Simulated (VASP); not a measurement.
VASP runs on W (bcc) share one base input (PBE GGA, plane waves, VASP's PBE PAW potentials (set 64)) and change the settings named in each case.

### INCAR
```
LASPH  =  .True.   ! aspherical one-centre terms
GGA  =  PE   ! PBE
ALGO  =  Normal   ! blocked Davidson
SYSTEM  =  W
ENCUT  =  400   ! plane-wave cut-off (eV)
NELM  =  100   ! most electronic steps
LREAL  =  .False.   ! projection in real space or not
LWAVE  =  .False.
ISIF  =  2   ! forces and stress, cell fixed
LMAXMIX  =  6   ! l cut-off of mixed one-centre charges
EDIFF  =  1E-6
ISMEAR  =  1
LCHARG  =  .False.
PREC  =  Accurate
SIGMA  =  0.1   ! width (eV)
```

### POSCAR
```
W
1
   -1.6116000000     1.6116000000     1.6116000000
    1.6116000000    -1.6116000000     1.6116000000
    1.6116000000     1.6116000000    -1.6116000000
W
1
Direct
  0.0000000000   0.0000000000   0.0000000000
```

**KPOINTS**
```
Automatic mesh
0
Gamma
14 14 14
0 0 0
```

POTCAR, in this order: W_sv (PBE.64 set). Program: vasp_std.

| change | E(σ→0) (eV/atom) | pressure (GPa) | −TS (eV) |
|---|---|---|---|
| base run | -12.9303 | -9.67 | 0.0002 |
| GGA = AM | -13.5088 | (withheld) | 0.0001 |
| GGA removed, LMIXTAU = .TRUE., METAGGA = SCAN | -69.6144 | -18.70 | 0.0004 |
| GGA = 91 | -12.8268 | -8.21 | 0.0000 |
| AGGAC = 0.0, GGA = BO, LUSE_VDW = .TRUE., PARAM1 = 0.1833333333, PARAM2 = 0.22 | -9.6107 | (withheld) | -0.0005 |
| IVDW = 11 | -13.5090 | -16.72 | 0.0002 |
| GGA removed, LMIXTAU = .TRUE., METAGGA = TPSS | -14.3252 | -13.09 | 0.0000 |

Problem. Fill in the missing entries.

Solution. 
- AGGAC = 0.0, GGA = BO, LUSE_VDW = .TRUE., PARAM1 = 0.1833333333, PARAM2 = 0.22, pressure (GPa): -9.73
- GGA = AM, pressure (GPa): -19.14

Energies of different potentials or functionals have different zeros. Unless said otherwise, spin-orbit coupling is left out, though it shifts the bands of the heavy elements here.

Left out are runs that ran out of time, are held back, or changed the cell or the kind of run, fixed moments of cells without a moment, rows past the twelfth, gaps on odd meshes, pressures of charged cells and columns that move by less than the noise.

The compound is W in the bcc structure. The cell was not relaxed at this level.
